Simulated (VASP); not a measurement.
Data:

```
CELL_PARAMETERS angstrom
      3.89326     0.00000     0.00000
      0.00000     3.89326     0.00000
      0.00000     0.00000     3.89326
ATOMIC_POSITIONS crystal
  Tl 0.00000 0.00000 0.00000
  Cl 0.50000 0.50000 0.50000
```

Calculation: PBE GGA, VASP's PBE PAW potentials (set 64) (plane waves; VASP). Numerical set-up: 530 eV cut-off, 6×6×6 Γ-centred mesh, Gaussian smearing of 0.050 eV, potentials Tl_d Cl.

### Question
Give the elastic stiffness tensor with the ions relaxed (GPa, in the frame of the cell).

### Answer

|  | xx | yy | zz | yz | xz | xy |
|---|---|---|---|---|---|---|
| xx | 40.8 | 13.7 | 13.7 | 0.0 | 0.0 | 0.0 |
| yy | 13.7 | 40.8 | 13.7 | 0.0 | 0.0 | 0.0 |
| zz | 13.7 | 13.7 | 40.8 | 0.0 | 0.0 | 0.0 |
| yz | 0.0 | 0.0 | 0.0 | 5.7 | 0.0 | 0.0 |
| xz | 0.0 | 0.0 | 0.0 | 0.0 | 5.7 | 0.0 |
| xy | 0.0 | 0.0 | 0.0 | 0.0 | 0.0 | 5.7 |

### Question
What does the run give for the Hill bulk modulus, Hill shear modulus, Young's modulus, Poisson's ratio?

### Answer

```
Property              Result
------------------  --------
Hill bulk modulus   22.7 GPa
Hill shear modulus   8.2 GPa
Young's modulus     21.8 GPa
Poisson's ratio        0.340
```

The compound is TlCl in the CsCl type structure. It was relaxed first.
